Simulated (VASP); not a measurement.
Here is the system:

```
Co2RbSe2
1.0
   -1.91075     1.91075     6.78919
    1.91075    -1.91075     6.78919
    1.91075     1.91075    -6.78919
Rb Co Se
1 2 2
Direct
  0.00000   0.00000   0.00000
  0.75000   0.25000   0.50000
  0.25000   0.75000   0.50000
  0.34594   0.34594   0.00000
  0.65406   0.65406   0.00000
```

All values below come from PBEsol GGA, VASP's PBE PAW potentials (set 64) (plane waves; VASP). Numerical set-up: 400 eV cut-off, Gaussian smearing of 0.050 eV, potentials Rb_sv Co Se.

The run has a spin-polarised start. Other spin orders were not tried in this run.

Q: Give the spin-up energies of bands 10 to 23 at the high-symmetry points, in eV from the Fermi level.

A: 
```csv
band,Γ,X,P,N,M,S,R
10,-4.65,-4.44,-4.54,-4.48,-4.71,-4.47,-4.50
11,-4.10,-4.42,-4.43,-4.46,-4.04,-4.46,-4.38
12,-4.10,-3.66,-3.68,-4.42,-4.04,-4.42,-3.73
13,-3.41,-2.63,-2.60,-2.31,-3.41,-2.45,-2.62
14,-1.71,-2.62,-2.59,-2.30,-1.71,-2.16,-2.62
15,-1.68,-2.56,-2.59,-2.03,-1.31,-2.08,-2.54
16,-1.13,-2.49,-2.50,-2.02,-1.13,-1.95,-2.45
17,-0.95,-1.55,-1.49,-1.79,-0.97,-1.80,-1.58
18,-0.95,-1.43,-1.49,-1.76,-0.91,-1.72,-1.41
19,-0.70,-1.41,-1.41,-0.01,-0.91,-0.15,-1.39
20,0.49,-1.41,-1.41,0.03,-0.70,0.25,-1.35
21,1.13,-0.42,-0.41,0.34,1.05,0.26,-0.40
22,1.13,-0.39,-0.41,0.51,1.05,0.61,-0.39
23,1.56,3.00,3.38,2.80,2.71,2.57,3.08
```

Q: Give the spin-down energies of bands 10 to 23 at the high-symmetry points, in eV from the Fermi level.

A: 
| band | Γ | X | P | N | M | S | R |
|---|---|---|---|---|---|---|---|
| 10 | -4.35 | -4.34 | -4.41 | -4.26 | -4.41 | -4.24 | -4.40 |
| 11 | -3.97 | -4.28 | -4.33 | -4.16 | -3.90 | -4.15 | -4.24 |
| 12 | -3.97 | -3.58 | -3.60 | -4.12 | -3.90 | -4.13 | -3.63 |
| 13 | -2.51 | -2.14 | -2.10 | -1.46 | -2.51 | -1.60 | -2.14 |
| 14 | -1.10 | -1.97 | -2.00 | -1.45 | -1.06 | -1.46 | -1.98 |
| 15 | -1.00 | -1.90 | -1.86 | -1.40 | -0.70 | -1.31 | -1.84 |
| 16 | -0.42 | -1.83 | -1.86 | -1.39 | -0.68 | -1.31 | -1.81 |
| 17 | -0.30 | -0.95 | -0.89 | -1.10 | -0.42 | -1.12 | -0.96 |
| 18 | -0.30 | -0.84 | -0.89 | -1.09 | -0.26 | -1.05 | -0.80 |
| 19 | 0.47 | -0.69 | -0.69 | 0.49 | -0.26 | 0.37 | -0.69 |
| 20 | 0.78 | -0.69 | -0.69 | 0.57 | 0.47 | 0.78 | -0.66 |
| 21 | 1.60 | 0.52 | 0.54 | 0.94 | 1.53 | 0.88 | 0.53 |
| 22 | 1.60 | 0.56 | 0.54 | 1.12 | 1.53 | 1.19 | 0.56 |
| 23 | 1.65 | 3.25 | 3.59 | 3.01 | 2.92 | 2.76 | 3.32 |

It has no gap at this level: it comes out as a metal or semimetal.

The structure comes from a computed database's Co2RbSe2 entry (I4/mmm); how it stands against other phases isn't given here. It was relaxed first, which changed the volume by -7 %.
